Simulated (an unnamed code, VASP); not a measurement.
# Ti9Al44O84 (glassy 29TiO2-71Al2O3 (mol %)): VASP beside the unnamed code, part 2 of 2

One calculation is typed for both programs; each brings its own data sets. How far apart do they land? Of the first pair: The cell is taken from a series of runs on this material, whose earlier steps may have relaxed, scaled, displaced or heated it; both programs get it as it stands.

VASP 6.6.1 and the unnamed code.

So far: The starting structure; VASP: single point, LDA, pair 1; the unnamed code: single point, LDA, pair 1; Side by side; the unnamed code: relaxation, LDA.

## (6) VASP: single point, LDA, start cell, pair 2

Level of this step: LDA, no spin polarisation; plane waves and PAW (Ti_sv, Al, O) (VASP).

The same cell, functional (in two slightly different forms) and mesh now go to VASP, with its own data sets.

INCAR

```
SYSTEM = Ti9Al44O84
PREC = Accurate
ENCUT = 520
EDIFF = 1E-06
NELM = 120
ISMEAR = 0
SIGMA = 0.01
LREAL = Auto
ALGO = Normal
GGA = PW92
NBANDS = 480
LASPH = .TRUE.
LORBIT = 11
LWAVE = .FALSE.
LCHARG = .FALSE.
ISIF = 2
GGA_COMPAT = .FALSE.
EFERMI = MIDGAP
NCORE = 4
```

POSCAR

```
Ti9Al44O84
1.0
   11.1260600000      0.1066500000      0.0820000000
    0.1066500000     10.9839900000     -0.0060000000
    0.0820000000     -0.0060000000     11.4441000000
Ti Al O
9 44 84
Direct
    0.4492012157      0.7904717148      0.4067867574
    0.3363395477      0.5176990864      0.8287000596
    0.1456101347      0.7592058513      0.4398000021
    0.7939135747      0.4212200162      0.5578880302
    0.2604458897      0.3512388677      0.0634607239
    0.8240269163      0.7225363737      0.5191290718
    0.3441909777      0.1107640190      0.1731408257
    0.4577932790      0.5062096298      0.3375274778
    0.0079702081      0.9489658694      0.2136070323
    0.4205881201      0.6129536225      0.0553638553
    0.9860018227      0.1740134399      0.6198296005
    0.8119689226      0.5815373909      0.1995620252
    0.9258468210      0.5259789023      0.7814276731
    0.7366182184      0.0588781841      0.1629530129
    0.7290003452      0.7393660732      0.7895735067
    0.1452396418      0.7364420538      0.9269937349
    0.6070205479      0.4698420256      0.1298086671
    0.7389340403      0.5088599505      0.9366538713
    0.2063221306      0.5719982769      0.2212680399
    0.7491737009      0.9611282754      0.9371234545
    0.6573358713      0.7501818880      0.0492043542
    0.6119312716      0.1352594146      0.6084212120
    0.5090500658      0.9606096324      0.0527976470
    0.6501263120      0.9816378581      0.4227313174
    0.4426156351      0.7862293284      0.8900064569
    0.3533585444      0.7466124765      0.6449440563
    0.2461294685      0.9273679168      0.8249387537
    0.5165758929      0.2996642047      0.4669077308
    0.0015493824      0.5256624699      0.0560923904
    0.1512986477      0.0483929773      0.3973299664
[... 101 atom lines left out ...]
    0.4205201509      0.6343573196      0.9038214881
    0.0034297988      0.6150959588      0.6956081590
    0.1475835586      0.3631838026      0.5078404812
    0.5764360767      0.7713301140      0.7765276625
    0.3175492902      0.0718086729      0.8520627931
    0.3694742916      0.2935523447      0.1634086055
```

KPOINTS

```
Automatic mesh
0
Gamma
1 1 1
0 0 0
```

Potentials, in the order of the species: Ti_sv, Al and O (LDA family, release 64).

Run with:

```sh
> mpirun -np 16 vasp_gam
```

Numbers of over 12 decimals in the logs are rounded to 6 here.

Output:

```text
[banner, memory and clock lines left out]
running   16 mpi-ranks, on    1 nodes
[...]
[... a notice as in an earlier step ...]

 LDA part: xc-table for (Slater(with rela. corr.)+PW92), standard interpolation
 POSCAR, INCAR and KPOINTS ok, starting setup
[...]
entering main loop
       N       E                     dE             d eps       ncg     rms          rms(c)
DAV:   1     0.910728299667E+04    0.91073E+04   -0.42738E+05   968   0.166E+03
DAV:   2    -0.230527964344E+02   -0.91303E+04   -0.84914E+04  1112   0.454E+02
DAV:   3    -0.126156283739E+04   -0.12385E+04   -0.12164E+04  1064   0.181E+02
DAV:   4    -0.133941819893E+04   -0.77855E+02   -0.77507E+02  1368   0.451E+01
[...]
DAV:  17    -0.114216665879E+04    0.77060E-05   -0.29422E-05  1160   0.183E-02    0.153E-02
DAV:  18    -0.114216665565E+04    0.31421E-05   -0.14589E-05  1368   0.132E-02    0.757E-03
DAV:  19    -0.114216665474E+04    0.91074E-06   -0.99315E-06  1312   0.897E-03
   1 F= -.11421667E+04 E0= -.11421667E+04  d E =0.000000E+00
```

Parts of OUTCAR (step 6):

```text
  Total      131.8944256    130.0566229    131.2148618     -0.8100129     -2.9818903     -1.1488037
  in kB      151.1184079    149.0127404    150.3397958     -0.9280746     -3.4165091     -1.3162450
  external PRESSURE =     150.1569814 kB  Pullay stress =       0.0000000 kB

  FREE ENERGIE OF THE ION-ELECTRON SYSTEM (eV)
  ---------------------------------------------------
  free  energy   TOTEN  =     -1142.1666547396 eV

  energy  without entropy=    -1142.1666547396  energy(sigma->0) =    -1142.16665474

[... 1 part as in an earlier step ...]

[... 2 further parts left out ...]
[key lines of the parts left out:]
E-fermi :   5.7074
```

The run ends at a pressure of 15.02 GPa, with forces up to 1.3 eV/Å.

## (7) Side by side

What differs besides the data sets and the points named for the pairs above, as far as they apply: the cutoff is 420 eV in the unnamed code and 520 eV in VASP (PREC = Accurate, projectors in real space). Total energies have different zeros and are not compared.

Forces on 8 of the 137 atoms, those with the largest forces and the largest differences (eV/Å; atoms numbered as in POSCAR):

| atom | unnamed code x, y, z | VASP x, y, z |
| --- | --- | --- |
| Ti1 | 0.300, 0.104, -0.746 | 0.371, 0.126, -0.933 |
| Ti6 | 0.170, 0.613, 0.118 | 0.223, 0.800, 0.113 |
| O66 | 0.805, 0.223, 0.766 | 0.925, 0.260, 0.891 |
| O78 | -0.054, -0.915, 0.218 | -0.119, -1.091, 0.268 |
| O80 | -0.623, -0.310, 0.378 | -0.732, -0.445, 0.453 |
| O105 | 0.936, 0.219, -0.124 | 1.054, 0.293, -0.128 |
| O114 | 0.294, 0.581, -0.508 | 0.313, 0.666, -0.555 |
| O133 | -0.450, 0.635, -0.541 | -0.511, 0.734, -0.630 |

The forces differ by 46 meV/Å r.m.s., which is 15.2 % of the r.m.s. force of 0.304 eV/Å (both taken over all components).

## (8) the unnamed code: relaxation, LDA

This run makes the geometry at which the two programs are then compared.

The structure compared here is the end of the unnamed-code relaxation.

This is the run of step 5 again, met here at its other cell.

## (9) VASP: single point, LDA, relaxed atoms in a fixed cell, pair 3

The same cell, functional (in two slightly different forms) and mesh now go to VASP, with its own data sets.

INCAR, as its differences from that of step 6:

```diff
@@ -2,3 +2,3 @@
 PREC = Accurate
-ENCUT = 520
+ENCUT = 600
 EDIFF = 1E-06
```

POSCAR

```
Ti9Al44O84
1.0
   11.1260600000      0.1066500000      0.0820000000
    0.1066500000     10.9839900000     -0.0060000000
    0.0820000000     -0.0060000000     11.4441000000
Ti Al O
9 44 84
Direct
    0.4997300000      0.7867400000      0.4366500000
    0.3242200000      0.5097200000      0.8381700000
    0.1528200000      0.7600900000      0.4525000000
    0.7922600000      0.4211800000      0.5583500000
    0.2567200000      0.3473800000      0.0676400000
    0.8198500000      0.7244600000      0.5185500000
    0.3459800000      0.1105600000      0.1702700000
    0.4590000000      0.5111800000      0.3457000000
    0.0108400000      0.9449900000      0.2065000000
    0.4227700000      0.6110900000      0.0548600000
    0.9846900000      0.1759400000      0.6177800000
    0.8155500000      0.5819900000      0.2056300000
    0.9294500000      0.5261000000      0.7820100000
    0.7358700000      0.0605500000      0.1558300000
    0.7315300000      0.7352600000      0.7901600000
    0.1349600000      0.7394900000      0.9405600000
    0.6081900000      0.4770700000      0.1386300000
    0.7356000000      0.5051700000      0.9397900000
    0.2004300000      0.5717500000      0.2196500000
    0.7376500000      0.9612800000      0.9256600000
    0.6554100000      0.7521300000      0.0477900000
    0.6123700000      0.1317600000      0.6069100000
    0.5065400000      0.9639100000      0.0411600000
    0.6502100000      0.9918200000      0.4151500000
    0.4448800000      0.7806700000      0.8848800000
    0.3535700000      0.7612500000      0.6170900000
    0.2446500000      0.9201200000      0.8205600000
    0.5133300000      0.2990700000      0.4694100000
    0.9996600000      0.5217600000      0.0580500000
    0.1517100000      0.0453700000      0.3951400000
[... 101 atom lines left out ...]
    0.4141100000      0.6288600000      0.9012900000
    0.0001800000      0.6182000000      0.6906200000
    0.1457100000      0.3657300000      0.5035500000
    0.5767000000      0.7493500000      0.7839500000
    0.3196200000      0.0652700000      0.8514400000
    0.3664800000      0.2935000000      0.1710600000
```

KPOINTS is that of step 6.

Run with:

```sh
> mpirun -np 16 vasp_gam
```

Output:

```text
[... set-up lines as in an earlier step ...]
 entering main loop
       N       E                     dE             d eps       ncg     rms          rms(c)
DAV:   1     0.978367685298E+04    0.97837E+04   -0.46206E+05   960   0.185E+03
DAV:   2     0.103700868742E+03   -0.96800E+04   -0.90305E+04  1088   0.482E+02
DAV:   3    -0.125158482191E+04   -0.13553E+04   -0.13289E+04  1080   0.191E+02
DAV:   4    -0.133759183217E+04   -0.86007E+02   -0.85557E+02  1328   0.484E+01
[...]
DAV:  18    -0.114456650213E+04    0.29878E-05   -0.20915E-05  1440   0.149E-02    0.974E-03
DAV:  19    -0.114456650100E+04    0.11322E-05   -0.12178E-05  1312   0.891E-03    0.589E-03
DAV:  20    -0.114456650037E+04    0.62989E-06   -0.19006E-06   720   0.366E-03
   1 F= -.11445665E+04 E0= -.11445665E+04  d E =0.000000E+00
```

From OUTCAR (step 9):

```text
  Total       63.4751003     73.1761983     72.6825216     -2.7724703     -4.7590239     -2.7895947
  in kB       72.7267741     83.8418344     83.2762030     -3.1765656     -5.4526650     -3.1961860
  external PRESSURE =      79.9482705 kB  Pullay stress =       0.0000000 kB

  FREE ENERGIE OF THE ION-ELECTRON SYSTEM (eV)
  ---------------------------------------------------
  free  energy   TOTEN  =     -1144.5665003707 eV

  energy  without entropy=    -1144.5665003707  energy(sigma->0) =    -1144.56650037

[... 1 part as in an earlier step ...]

[... 2 further parts left out ...]
[key lines of the parts left out:]
E-fermi :   5.6311
```

The run ends at a pressure of 7.99 GPa, with forces up to 0.23 eV/Å.

## (10) Differences

Both answers:

| quantity | unnamed code | VASP | difference |
| --- | --- | --- | --- |
| pressure (GPa) | 7.31 | 7.99 | -0.68 |
| gap on the k mesh (eV) | 2.693 | 2.666 | +0.027 |

Forces on 7 of the 137 atoms, those with the largest forces and the largest differences (eV/Å; atoms numbered as in POSCAR):

| atom | unnamed code x, y, z | VASP x, y, z |
| --- | --- | --- |
| Ti2 | -0.003, -0.005, -0.002 | -0.111, -0.048, -0.027 |
| Ti6 | -0.003, 0.010, -0.006 | 0.065, 0.216, -0.061 |
| O66 | -0.002, 0.000, -0.001 | 0.036, 0.050, 0.148 |
| O77 | 0.004, 0.004, 0.001 | -0.038, 0.078, -0.096 |
| O78 | 0.003, 0.003, -0.002 | -0.059, -0.154, 0.057 |
| O80 | -0.004, -0.011, 0.003 | -0.116, -0.178, 0.088 |
| O133 | 0.002, 0.000, 0.002 | -0.049, 0.083, -0.098 |

The forces differ by 40 meV/Å r.m.s., where the r.m.s. force is 0.004 eV/Å in the unnamed code and 0.041 eV/Å in VASP: the atoms lie near their places of rest in the unnamed code, so a percentage would say little (all taken over all components). A gap on the mesh is an upper bound, since the band edges may lie between its points.

## (11) Summary of results

- r.m.s. force difference (single point, LDA, pair 1): 37 meV/Å
- difference in pressure (single point, LDA, pair 1): -0.53 GPa
- r.m.s. force difference (single point, LDA, start cell, pair 2): 15 % of the r.m.s. force
- r.m.s. force difference (single point, LDA, relaxed atoms in a fixed cell, pair 3): 40 meV/Å
- difference in pressure (single point, LDA, relaxed atoms in a fixed cell, pair 3): -0.68 GPa

What this shows: The r.m.s. force difference is 15 % of the r.m.s. force (single point, LDA, start cell, pair 2), beyond the 3 % picked in this series as the mark of a large difference. What causes the difference of the single point, LDA, pair 1 pair stays open here. What causes the difference of the single point, LDA, start cell, pair 2 pair stays open here. What causes the difference of the single point, LDA, relaxed atoms in a fixed cell, pair 3 pair stays open here. How closely two codes agree says nothing of how well the functional describes the real material.

[Lines on the potential files, build, host, timing and source positions are cut from VASP's logs without a mark.]

[Logs are printed without paths, hosts, clocks, repeated set-up lines and the standing remarks that a program may print on its own settings, such as how far it seeks lower states.]

[Hosts, paths, dates, database ids (printed as entryN), source tags and the programs' standing remarks are cut or masked in the printed files.]

[VASP runs that did not converge can be left out without a line of their own.]
